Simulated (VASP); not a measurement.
Computed with vdW-DF-cx, VASP's PBE PAW potentials (set 64) (plane waves; VASP).

VASP input:

**INCAR**
```
SIGMA = 0.05   ! width (eV)
GGA = CX
PREC = Accurate
ENCUT = 520
EDIFF = 1E-7
AGGAC = 0.0
LREAL = F   ! projection in real space or not
ISMEAR = 0
LCHARG = F
NELM = 100
LUSE_VDW = T
LMAXMIX = 4
ALGO = Normal   ! blocked Davidson
SYSTEM = InAs
LWAVE = F
LASPH = T   ! aspherical one-centre terms
LORBIT = 11   ! lm-projected
ICHARG = 11   ! fixed density
```

File POSCAR:
```
InAs
1
    0.0000000000     3.0565272764     3.0565272764
    3.0565272764     0.0000000000     3.0565272764
    3.0565272764     3.0565272764     0.0000000000
In As
1 1
Direct
  0.0000000000   0.0000000000   0.0000000000
  0.2500000000   0.2500000000   0.2500000000
```

KPOINTS:
```
k-points along high-symmetry lines
15
Line-mode
Reciprocal
  0.000000   0.000000   0.000000 ! GAMMA
 -0.500000  -0.500000   0.000000 ! X

 -0.500000  -0.500000   0.000000 ! X
 -0.375000  -0.375000   0.250000 ! U

 -0.375000  -0.000000   0.375000 ! K
  0.000000   0.000000   0.000000 ! GAMMA

  0.000000   0.000000   0.000000 ! GAMMA
 -0.000000  -0.000000   0.500000 ! L

 -0.000000  -0.000000   0.500000 ! L
 -0.500000  -0.250000   0.250000 ! W

 -0.500000  -0.250000   0.250000 ! W
 -0.500000  -0.500000   0.000000 ! X
```

POTCAR, in this order: In_d As (PBE.64 set). Program: vasp_std. Read from the step before: CHGCAR.

The run wrote:

File OSZICAR:
```
       N       E                     dE             d eps       ncg     rms          rms(c)
DAV:   1     0.119204323950E+03    0.11920E+03   -0.85307E+03  2340   0.147E+03
DAV:   2     0.684359302911E+01   -0.11236E+03   -0.10938E+03  2400   0.327E+02
DAV:   3    -0.172785903965E+01   -0.85715E+01   -0.83639E+01  3100   0.922E+01
DAV:   4    -0.195773249978E+01   -0.22987E+00   -0.22936E+00  2658   0.169E+01
DAV:   5    -0.196776746196E+01   -0.10035E-01   -0.10034E-01  3441   0.313E+00
DAV:   6    -0.196809066506E+01   -0.32320E-03   -0.32320E-03  2958   0.463E-01
DAV:   7    -0.196809841575E+01   -0.77507E-05   -0.77507E-05  3487   0.762E-02
DAV:   8    -0.196809855181E+01   -0.13606E-06   -0.13619E-06  2772   0.926E-03
DAV:   9    -0.196809855414E+01   -0.23272E-08   -0.17980E-08  1983   0.145E-03
   1 F= -.19680986E+01 E0= -.19665473E+01  d E =-.310255E-02
```

File OUTCAR:
```
 val. band max:        4.0855532721   @ k =   0.0000   0.0000   0.0000

 cond. band min:       4.3302838690   @ k =   0.0000   0.0000   0.0357



 k-point     1 :       0.0000    0.0000    0.0000
  band No.  band energies     occupation
      1     -10.2177      2.00000
      2     -10.2177      2.00000
      3     -10.2177      2.00000
      4     -10.1039      2.00000
      5     -10.1039      2.00000
      6      -7.5942      2.00000
      7       3.6283      2.00000
      8       4.0856      1.46129
      9       4.0856      1.46129
     10       4.0856      1.46128
     11       7.9236      0.00000
     12       7.9236      0.00000
     13       7.9236      0.00000

 k-point     2 :      -0.0357   -0.0357    0.0000
  band No.  band energies     occupation
      1     -10.2202      2.00000
      2     -10.2168      2.00000
      3     -10.2168      2.00000
      4     -10.1042      2.00000
      5     -10.1036      2.00000
      6      -7.5773      2.00000
      7       3.2880      2.00000
      8       4.0355      1.95762
      9       4.0355      1.95761
     10       4.4264      0.00000
     11       7.8504      0.00000
     12       7.9921      0.00000
     13       7.9921      0.00000

 k-point     3 :      -0.0714   -0.0714    0.0000
  band No.  band energies     occupation
      1     -10.2277      2.00000
      2     -10.2142      2.00000
      3     -10.2142      2.00000
      4     -10.1052      2.00000
      5     -10.1029      2.00000
      6      -7.5269      2.00000
      7       2.7948      2.00000
      8       3.8966      2.00000
      9       3.8966      2.00000
     10       4.9186      0.00000
     11       7.6568      0.00000
     12       8.1864      0.00000
     13       8.1864      0.00000

 k-point     4 :      -0.1071   -0.1071    0.0000
  band No.  band energies     occupation
      1     -10.2393      2.00000
      2     -10.2100      2.00000
      3     -10.2100      2.00000
      4     -10.1069      2.00000
...
```

The density is held fixed in this step, so its total energy and stress have no physical meaning. Unless said otherwise, spin-orbit coupling is left out, though it shifts the bands of the heavy elements here.

The compound is InAs in the zinc blende structure. It was relaxed first. The band edges printed at the top of OUTCAR don't enclose a gap: the threefold level at Γ (4.0856 eV) is only partly filled, so the gap is zero here. Real InAs is a semiconductor, with the single s-like level above the threefold one at Γ. This functional puts it below, at 3.6283 eV.
